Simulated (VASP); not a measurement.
# Li (Pm-3m) in VASP: further runs

The runs below take Li through single point, with revPBE.

Program: VASP 6.6.1. These are calculated values, not measurements. Logs are shortened: lines on timing, memory, paths and dates and some standing lists are left out, and cuts for length are marked.

## 1. Starting point

It takes space group Pm-3m (No. 221, cubic). The conventional cell has a = 2.660 Å, b = 2.660 Å, c = 2.660 Å, α = 90.00°, β = 90.00°, γ = 90.00°. Li (site symmetry m-3m) has 6 Li at 2.66 Å as nearest neighbours.

This isn't the form of Li at room conditions, which is bcc.

## 2. Single point, revPBE

File INCAR:

```
PREC = Accurate
ENCUT = 520
EDIFF = 1E-6
ISMEAR = -1
SIGMA = 0.1
LREAL = False
LASPH = True
NELM = 100
ALGO = Normal
ISIF = 2
LWAVE = False
LCHARG = False
GGA = RE
NBANDS = 8
```

File KPOINTS:

```
Automatic mesh
0
Gamma
  13 13 13
```

File POSCAR:

```
Li
1.0
    2.6603823755      0.0000000000      0.0000000000
    0.0000000000      2.6603823755      0.0000000000
    0.0000000000      0.0000000000      2.6603823755
Li
1
Direct
    0.0000000000      0.0000000000      0.0000000000
```

Potentials or basis: VASP PAW PBE potentials, release 64 (Li_sv).

The run is started by

```console
$ cat potpaw_PBE.64/Li_sv/POTCAR > POTCAR
$ mpirun -np 1 vasp_std > vasp.out
```

OUTCAR:

```text
PREC = Accurate
   ENCUT = 520
   EDIFF = 1E-6
   ISMEAR = -1
   LREAL = False
   LASPH = True
   NELM = 100
   ISIF = 2
   GGA = RE

 ion  position               nearest neighbor table
   1  0.000  0.000  0.000-

  LATTYP: Found a simple cubic cell.
 ALAT       =     2.6603823755

  Lattice vectors:

 A1 = (   2.6603823755,   0.0000000000,   0.0000000000)
 A2 = (   0.0000000000,   2.6603823755,   0.0000000000)
 A3 = (   0.0000000000,   0.0000000000,   2.6603823755)

Analysis of symmetry for initial positions (statically):
=====================================================================
 Subroutine PRICEL returns:
 Original cell was already a primitive cell.

 Routine SETGRP: Setting up the symmetry group for a
 simple cubic supercell.

 Subroutine GETGRP returns: Found 48 space group operations
 (whereof 48 operations were pure point group operations)
 out of a pool of 48 trial point group operations.

The static configuration has the point symmetry O_h .

Analysis of symmetry for dynamics (positions and initial velocities):
=====================================================================
 Subroutine PRICEL returns:
 Original cell was already a primitive cell.

 Routine SETGRP: Setting up the symmetry group for a
 simple cubic supercell.

 Subroutine GETGRP returns: Found 48 space group operations
 (whereof 48 operations were pure point group operations)
 out of a pool of 48 trial point group operations.

The dynamic configuration has the point symmetry O_h .

 Subroutine INISYM returns: Found 48 space group operations
 (whereof 48 operations are pure point group operations),
 and found     1 'primitive' translations

----------------------------------------------------------------------------------------

                                     Primitive cell

  volume of cell :      18.8292

  direct lattice vectors                    reciprocal lattice vectors
     2.660382375  0.000000000  0.000000000     0.375885816  0.000000000  0.000000000
     0.000000000  2.660382375  0.000000000     0.000000000  0.375885816  0.000000000
     0.000000000  0.000000000  2.660382375     0.000000000  0.000000000  0.375885816

  length of vectors
     2.660382375  2.660382375  2.660382375     0.375885816  0.375885816  0.375885816

  position of ions in fractional coordinates (direct lattice)
     0.000000000  0.000000000  0.000000000

  ion indices of the primitive-cell ions
   primitive index   ion index
                 1           1

----------------------------------------------------------------------------------------

 KPOINTS: Automatic mesh

Automatic generation of k-mesh.
 Grid dimensions read from file:
 generate k-points for:   13   13   13

 Generating k-lattice:

  Cartesian coordinates                     Fractional coordinates (reciprocal lattice)
     0.028914294  0.000000000  0.000000000     0.076923077  0.000000000  0.000000000
     0.000000000  0.028914294  0.000000000     0.000000000  0.076923077  0.000000000
     0.000000000  0.000000000  0.028914294     0.000000000  0.000000000  0.076923077

  Length of vectors
     0.028914294  0.028914294  0.028914294

  Shift w.r.t. Gamma in fractional coordinates (k-lattice)
     0.000000000  0.000000000  0.000000000

 Subroutine IBZKPT returns following result:
 ===========================================

 Found     84 irreducible k-points:

 Following reciprocal coordinates:
            Coordinates               Weight
  0.000000  0.000000  0.000000      1.000000
  0.076923  0.000000  0.000000      6.000000
  0.153846  0.000000  0.000000      6.000000
  0.230769  0.000000  0.000000      6.000000
  0.307692  0.000000  0.000000      6.000000
  0.384615  0.000000  0.000000      6.000000
[... 16 lines left out ...]
  0.307692  0.307692  0.000000     12.000000
  0.384615  0.307692  0.000000     24.000000
 [... further k-points ...]
   k-points           NKPTS =     84   k-points in BZ     NKDIM =     84   number of bands    NBANDS=      8
   number of dos      NEDOS =    301   number of ions     NIONS =      1
   total plane-waves  NPLWV =   8000
   dimension x,y,z NGX =    20 NGY =   20 NGZ =   20
   dimension x,y,z NGXF=    40 NGYF=   40 NGZF=   40
   ions per type =               1
   NGX,Y,Z   is equivalent  to a cutoff of  12.50, 12.50, 12.50 a.u.
   NGXF,Y,Z  is equivalent  to a cutoff of  25.00, 25.00, 25.00 a.u.
 SYSTEM =  unknown system
   PREC   = accura    normal or accurate (medium, high low for compatibility)
   ISTART =      0    job   : 0-new  1-cont  2-samecut
   ICHARG =      2    charge: 1-file 2-atom 10-const
   ISPIN  =      1    spin polarized calculation?
   LNONCOLLINEAR =      F non collinear calculations
   LSORBIT =      F    spin-orbit coupling
   LASPH  =      T    aspherical Exc in radial PAW
   ENCUT  =  520.0 eV  38.22 Ry    6.18 a.u.   4.95  4.95  4.95*2*pi/ulx,y,z
   NELM   =    100;   NELMIN=  2; NELMDL= -5     # of ELM steps
   EDIFF  = 0.1E-05   stopping-criterion for ELM
   LREAL  =      F    real-space projection
   EDIFFG = 0.1E-04   stopping-criterion for IOM
   NSW    =      0    number of steps for IOM
   IBRION =     -1    ionic relax: 0-MD 1-quasi-New 2-CG
   NFREE  =      0    steps in history (QN), initial steepest desc. (CG)
   ISIF   =      2    stress and relaxation
   ISYM   =      2    0-nonsym 1-usesym 2-fastsym
   POTIM  = 0.5000    time-step for ionic-motion
   TEBEG  =    0.0;   TEEND  =   0.0 temperature during run
   PSTRESS=    0.0 pullay stress
   NELECT =       3.0000    total number of electrons
   NUPDOWN=      -1.0000    fix difference up-down
   EMIN   =  10.00;   EMAX   =-10.00  energy-range for DOS
   EFERMI =   0.00;   METHOD = LEGACY
   ISMEAR =    -1;   SIGMA  =   0.10  broadening in eV -4-tet -1-fermi 0-gaus
   EFERMI_NEDOS =   21; number of points for ismear=-14 and -15
   IALGO  =     38    algorithm
   IMIX   =      4    mixing-type and parameters
     AMIX     =   0.40;   BMIX     =  1.00
     AMIX_MAG =   1.60;   BMIX_MAG =  1.00
  volume/ion in A,a.u.               =      18.83       127.07
  Fermi-wavevector in a.u.,A,eV,Ry     =   0.887506  1.677143 10.716853  0.787666
  Thomas-Fermi vector in A             =   2.008813
   LORBIT       =      0    0 simple, 1 ext, 2 COOP (PROOUT), +10 PAW based schemes
   GGA     = RE    functional components
   LHFCALC =     F    Hartree Fock is set to
   AEXX    =    0.0000 exact exchange contribution
   IVDW    =     0    specifies the selected vdW correction
   LEPSILON=     F    determine dielectric tensor
   LRPA    =     F    only Hartree local field effects (RPA)
 non-spin polarized calculation
  energy-cutoff  :      520.00
  volume of cell :       18.83
 maximum number of plane-waves:       518
 NGX is ok and might be reduce to    20
   NGX =  9   NGY =  9   NGZ =  9

 number of electron       2.9999989 magnetization

 Free energy of the ion-electron system (eV)
  ---------------------------------------------------
  ext. energy  EPLUGINS =         0.00000000
  ---------------------------------------------------
  free energy    TOTEN  =        -1.68238308 eV

  energy without entropy =       -1.67160015  energy(sigma->0) =       -1.67699161

 E-fermi :   0.8956     XC(G=0):  -7.1384

 val. band max:        0.7841541784   @ k =   0.3846   0.2308   0.1538
 cond. band min:       0.9447264473   @ k =   0.4615   0.1538   0.1538
 fundamental gap:      0.1605722690
 Fermi energy:         0.8955651911

 k-point     1 :       0.0000    0.0000    0.0000
  band No.  band energies     occupation
      1     -45.9581      2.00000
      2      -2.7237      2.00000
      3      13.6379      0.00000
      4      13.6379      0.00000
      5      13.6379      0.00000
      6      15.9463      0.00000
      7      15.9463      0.00000
      8      22.6794      0.00000

 k-point     2 :       0.0769    0.0000    0.0000
  band No.  band energies     occupation
      1     -45.9566      2.00000
      2      -2.6324      2.00000
      3      11.9980      0.00000
      4      13.7495      0.00000
      5      13.7495      0.00000
      6      16.0698      0.00000
      7      17.7180      0.00000
      8      22.6299      0.00000

 k-point     3 :       0.1538    0.0000    0.0000
  band No.  band energies     occupation
      1     -45.9522      2.00000
      2      -2.3605      2.00000
      3       9.7686      0.00000
      4      14.0807      0.00000
      5      14.0807      0.00000
      6      16.4394      0.00000
      7      20.0566      0.00000
      8      22.7662      0.00000

 k-point     4 :       0.2308    0.0000    0.0000
  band No.  band energies     occupation
      1     -45.9462      2.00000
      2      -1.9150      2.00000
      3       7.6988      0.00000
      4      14.6182      0.00000
      5      14.6182      0.00000
      6      17.0526      0.00000
      7      20.8787      0.00000
      8      24.3760      0.00000

 k-point     5 :       0.3077    0.0000    0.0000
  band No.  band energies     occupation
      1     -45.9398      2.00000
      2      -1.3134      2.00000
      3       5.8680      0.00000
      4      15.3280      0.00000
      5      15.3280      0.00000
      6      17.9015      0.00000
      7      20.6375      0.00000
      8      24.8060      0.00000

 k-point     6 :       0.3846    0.0000    0.0000
  band No.  band energies     occupation
      1     -45.9344      2.00000
      2      -0.6099      2.00000
      3       4.3438      0.00000
      4      16.1196      0.00000
      5      16.1196      0.00000
      6      18.9592      0.00000
      7      20.3133      0.00000
      8      23.0586      0.00000

 k-point     7 :       0.4615    0.0000    0.0000
  band No.  band energies     occupation
      1     -45.9312      2.00000
      2      -0.0040      1.99975
      3       3.3279      0.00000
      4      16.7413      0.00000
      5      16.7413      0.00000
      6      20.0637      0.00000
      7      20.1192      0.00000
      8      21.9559      0.00000

 k-point     8 :       0.0769    0.0769    0.0000
  band No.  band energies     occupation
      1     -45.9550      2.00000
      2      -2.5407      2.00000
      3      11.6228      0.00000
      4      12.7150      0.00000
      5      13.8610      0.00000
      6      17.1409      0.00000
      7      18.4327      0.00000
      8      22.5358      0.00000

 k-point     9 :       0.1538    0.0769    0.0000
  band No.  band energies     occupation
      1     -45.9507      2.00000
      2      -2.2672      2.00000
      3       9.7431      0.00000
      4      12.7535      0.00000
      5      14.1918      0.00000
      6      17.7448      0.00000
      7      20.4860      0.00000
      8      22.5307      0.00000

 k-point    10 :       0.2308    0.0769    0.0000
  band No.  band energies     occupation
      1     -45.9447      2.00000
      2      -1.8185      2.00000
      3       7.7310      0.00000
      4      13.2669      0.00000
      5      14.7285      0.00000
      6      18.3497      0.00000
      7      20.8829      0.00000
      8      24.1219      0.00000
[... 78 lines left out ...]
 k-point    18 :       0.4615    0.1538    0.0000
  band No.  band energies     occupation
      1     -45.9258      2.00000
      2       0.4709      1.97178
      3       3.5236      0.00000
      4      13.9321      0.00000
      5      15.7191      0.00000
      6      17.1496      0.00000
      7      21.6521      0.00000
      8      22.4470      0.00000

 k-point    19 :       0.2308    0.2308    0.0000
  band No.  band energies     occupation
      1     -45.9347      2.00000
      2      -1.0582      2.00000
      3       7.2823      0.00000
      4      10.4181      0.00000
      5      15.5840      0.00000
      6      18.1090      0.00000
      7      21.3089      0.00000
      8      26.0613      0.00000

 k-point    20 :       0.3077    0.2308    0.0000
  band No.  band energies     occupation
      1     -45.9283      2.00000
      2      -0.4158      2.00000
      3       6.1149      0.00000
      4      10.4760      0.00000
      5      16.2787      0.00000
      6      16.4639      0.00000
      7      21.7244      0.00000
      8      25.6956      0.00000

 k-point    21 :       0.3846    0.2308    0.0000
  band No.  band energies     occupation
      1     -45.9231      2.00000
      2       0.3514      1.99138
      3       4.7760      0.00000
      4      11.1580      0.00000
      5      14.8606      0.00000
      6      17.0455      0.00000
      7      22.0640      0.00000
      8      24.0980      0.00000

 k-point    22 :       0.4615    0.2308    0.0000
  band No.  band energies     occupation
      1     -45.9202      2.00000
      2       1.0572      0.33146
      3       3.7478      0.00000
      4      12.1613      0.00000
      5      13.4196      0.00000
      6      17.6368      0.00000
      7      22.2568      0.00000
      8      23.0569      0.00000

 k-point    23 :       0.3077    0.3077    0.0000
  band No.  band energies     occupation
      1     -45.9221      2.00000
      2       0.2579      1.99660
      3       5.8038      0.00000
      4       9.6020      0.00000
      5      14.6325      0.00000
      6      16.9578      0.00000
      7      22.3140      0.00000
      8      25.8655      0.00000

 k-point    24 :       0.3846    0.3077    0.0000
  band No.  band energies     occupation
      1     -45.9170      2.00000
      2       1.0711      0.29483
      3       4.9442      0.00000
      4       9.6750      0.00000
      5      13.0195      0.00000
      6      17.6992      0.00000
      7      22.7824      0.00000
      8      24.8378      0.00000

 [... further k-points ...]
[... 5 lines left out ...]
  --------------------------------------------------------------------------------------
  -------------------------------------------------------------------------------------
  Total        0.2005977      0.2005977      0.2005977      0.0000000      0.0000000      0.0000000
  in kB       17.0688496     17.0688496     17.0688496      0.0000000      0.0000000      0.0000000
  external PRESSURE =      17.0688496 kB  Pullay stress =       0.0000000 kB

 VOLUME and BASIS-vectors are now :
 -----------------------------------------------------------------------------
  energy-cutoff  :      520.00
  volume of cell :       18.83
      direct lattice vectors                 reciprocal lattice vectors
     2.660382375  0.000000000  0.000000000     0.375885816  0.000000000  0.000000000
     0.000000000  2.660382375  0.000000000     0.000000000  0.375885816  0.000000000
     0.000000000  0.000000000  2.660382375     0.000000000  0.000000000  0.375885816

 POSITION                                       TOTAL-FORCE (eV/Angst)
 -----------------------------------------------------------------------------------
      0.00000      0.00000      0.00000         0.000000      0.000000      0.000000
 -----------------------------------------------------------------------------------
    total drift:                                0.000000      0.000000      0.000000

  FREE ENERGIE OF THE ION-ELECTRON SYSTEM (eV)
  ---------------------------------------------------
  free  energy   TOTEN  =        -1.6823830766 eV

  energy  without entropy=       -1.6716001459  energy(sigma->0) =       -1.67699161
```

Wall time 3 s (1 thread of Intel Xeon 6975P-C (Granite Rapids), shared host); peak memory 0.11 GiB.

What came out:

```
Free energy            : -1.6824 eV
Band gap on the k mesh : none (metal or under the smearing width)
```

Levels at points of the mesh, in eV from the Fermi level:
| k point | band 1 | band 2 | band 3 | band 4 | band 5 | band 6 |
| --- | --- | --- | --- | --- | --- | --- |
| (0.00, 0.00, 0.00) | -46.85 | -3.62 | 12.74 | 12.74 | 12.74 | 15.05 |

Caveat: the cutoff is under 1.25 times the usual one of these potentials, so pressure, stress and relaxed cells hold a basis-set (Pulay) error; the PAW data sets were made with another functional, which shifts forces and pressure a little.

## 3. Single point, revPBE

This run uses another cell than the first one, of 19.69 Å³/atom, 1.045 times its volume.

File INCAR:

```
ALGO = Normal
EDIFF = 1E-6
ENCUT = 520
GGA = RE
ISIF = 2
ISMEAR = -1
LASPH = True
LCHARG = False
LREAL = False
LWAVE = False
NBANDS = 8
NELM = 60
PREC = Accurate
SIGMA = 0.1
```

File KPOINTS:

```
k-points
0
Gamma
  13 13 13
```

File POSCAR:

```
Li
1.0
    2.7000954301      0.0000000000      0.0000000000
    0.0000000000      2.7000954301      0.0000000000
    0.0000000000      0.0000000000      2.7000954301
Li
1
Direct
    0.0000000000      0.0000000000      0.0000000000
```

Potentials or basis: VASP PAW PBE potentials, release 64 (Li_sv).

The run is started by

```console
$ cat potpaw_PBE.64/Li_sv/POTCAR > POTCAR
$ mpirun -np 1 vasp_std > vasp.out
```

Wall time 3 s (1 thread of Intel Xeon 6975P-C (Granite Rapids), shared host); peak memory 0.11 GiB.

The run converged. Its results:

- Free energy: -1.6902 eV
- Band gap on the k mesh: none (metal or under the smearing width)

Levels at points of the mesh, in eV from the Fermi level:
| k point | band 1 | band 2 | band 3 | band 4 | band 5 | band 6 |
| --- | --- | --- | --- | --- | --- | --- |
| (0.00, 0.00, 0.00) | -46.91 | -3.56 | 12.36 | 12.36 | 12.36 | 14.63 |

Caveat: the cutoff is under 1.25 times the usual one of these potentials, so pressure, stress and relaxed cells hold a basis-set (Pulay) error; the PAW data sets were made with another functional, which shifts forces and pressure a little.
